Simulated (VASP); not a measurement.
Computed with LDA (Ceperley-Alder, Perdew-Zunger), VASP's LDA PAW potentials (set 64) (plane waves; VASP 6.6.1).

The input files of a VASP run:

**POSCAR**
```
WO3
1
    7.3713751795     0.0000000000     0.0000000000
   -3.6856875897     6.3837980648    -0.0000000000
    0.0000000000     0.0000000000     3.7893515935
W O
3 9
Direct
  0.5000000000   0.5000000000   1.0000000000
  0.0000000000   0.5000000000   1.0000000000
  0.5000000000   0.0000000000   1.0000000000
  0.2147006737   0.4294013474   0.0000000000
  0.7852993263   0.5705986526   1.0000000000
  0.7852993264   0.2147006737   0.0000000000
  0.2147006736   0.7852993263   1.0000000000
  0.5705986526   0.7852993263   1.0000000000
  0.4294013474   0.2147006737   0.0000000000
  0.0000000000   0.5000000000   0.5000000000
  0.5000000000   0.0000000000   0.5000000000
  0.5000000000   0.5000000000   0.5000000000
```

**KPOINTS**
```
k-points along high-symmetry lines
10
Line-mode
Reciprocal
  0.000000   0.000000   0.000000 ! GAMMA
  0.500000   0.000000   0.000000 ! M

  0.500000   0.000000   0.000000 ! M
  0.333333   0.333333   0.000000 ! K

  0.333333   0.333333   0.000000 ! K
  0.000000   0.000000   0.000000 ! GAMMA

  0.000000   0.000000   0.000000 ! GAMMA
  0.000000   0.000000   0.500000 ! A

  0.000000   0.000000   0.500000 ! A
  0.500000   0.000000   0.500000 ! L

  0.500000   0.000000   0.500000 ! L
  0.333333   0.333333   0.500000 ! H

  0.333333   0.333333   0.500000 ! H
  0.000000   0.000000   0.500000 ! A

  0.500000   0.000000   0.500000 ! L
  0.500000   0.000000   0.000000 ! M

  0.333333   0.333333   0.500000 ! H
  0.333333   0.333333   0.000000 ! K
```

### INCAR
```
ALGO = Normal
EDIFF = 1E-7
ENCUT = 520
ICHARG = 11
ISMEAR = 0
LASPH = T
LCHARG = F
LMAXMIX = 6
LORBIT = 11
LREAL = F
LWAVE = F
NELM = 100
PREC = Accurate
SIGMA = 0.05
SYSTEM = WO3
```

POTCAR, in this order: W_sv O (LDA.64 set). Program: vasp_std. Read from the step before: CHGCAR.

The run wrote:

OSZICAR:
```
       N       E                     dE             d eps       ncg     rms          rms(c)
DAV:   1     0.107424412642E+04    0.10742E+04   -0.56366E+04 11028   0.173E+03
DAV:   2    -0.322857004621E+02   -0.11065E+04   -0.10709E+04 11827   0.496E+02
DAV:   3    -0.115620700763E+03   -0.83335E+02   -0.80176E+02 12414   0.136E+02
DAV:   4    -0.118048509402E+03   -0.24278E+01   -0.24056E+01 11647   0.238E+01
DAV:   5    -0.118119136394E+03   -0.70627E-01   -0.70501E-01 12074   0.399E+00
DAV:   6    -0.118121462397E+03   -0.23260E-02   -0.23256E-02 11894   0.726E-01
DAV:   7    -0.118121553787E+03   -0.91389E-04   -0.91388E-04 12761   0.142E-01
DAV:   8    -0.118121557148E+03   -0.33611E-05   -0.33611E-05 11858   0.261E-02
DAV:   9    -0.118121557340E+03   -0.19223E-06   -0.19221E-06 10213   0.577E-03
DAV:  10    -0.118121557349E+03   -0.88712E-08   -0.88956E-08  7776   0.128E-03
   1 F= -.11812156E+03 E0= -.11812156E+03  d E =-.143299E-11
```

OUTCAR:
```
 val. band max:        0.6506504605   @ k =   0.0000   0.0000   0.5000

 cond. band min:       1.1954300122   @ k =   0.0000   0.0000   0.0000



 k-point     1 :       0.0000    0.0000    0.0000
  band No.  band energies     occupation
      1     -73.6313      2.00000
      2     -73.6295      2.00000
      3     -73.6293      2.00000
      4     -38.2111      2.00000
      5     -38.1946      2.00000
      6     -38.1944      2.00000
      7     -38.1221      2.00000
      8     -38.1210      2.00000
      9     -38.1150      2.00000
     10     -38.1147      2.00000
     11     -38.0855      2.00000
     12     -38.0853      2.00000
     13     -17.6314      2.00000
     14     -17.1262      2.00000
     15     -17.1261      2.00000
     16     -16.7699      2.00000
     17     -16.7371      2.00000
     18     -16.7371      2.00000
     19     -15.5371      2.00000
     20     -15.3810      2.00000
     21     -15.3809      2.00000
     22      -6.4209      2.00000
     23      -6.2056      2.00000
     24      -6.2055      2.00000
     25      -5.0564      2.00000
     26      -3.2034      2.00000
     27      -2.8989      2.00000
     28      -2.8988      2.00000
     29      -2.5013      2.00000
     30      -2.2948      2.00000
     31      -2.2941      2.00000
     32      -2.2068      2.00000
     33      -2.2068      2.00000
     34      -1.8239      2.00000
     35      -1.8238      2.00000
     36      -1.8073      2.00000
     37      -1.8071      2.00000
     38      -1.3184      2.00000
     39      -1.3183      2.00000
     40      -1.0394      2.00000
     41      -0.5722      2.00000
     42      -0.5721      2.00000
     43      -0.4980      2.00000
     44      -0.4980      2.00000
     45      -0.4893      2.00000
     46      -0.4211      2.00000
     47      -0.4132      2.00000
     48      -0.4132      2.00000
     49       1.1954      0.00000
     50       1.2945      0.00000
     51       1.2946      0.00000
     52       3.1575      0.00000
...
```

The density is held fixed in this step, so its total energy and stress have no physical meaning. Unless said otherwise, spin-orbit coupling is left out, though it shifts the bands of the heavy elements here.

The structure comes from a computed database's WO3 entry (P6/mmm); how it stands against other phases isn't given here. It was relaxed first.
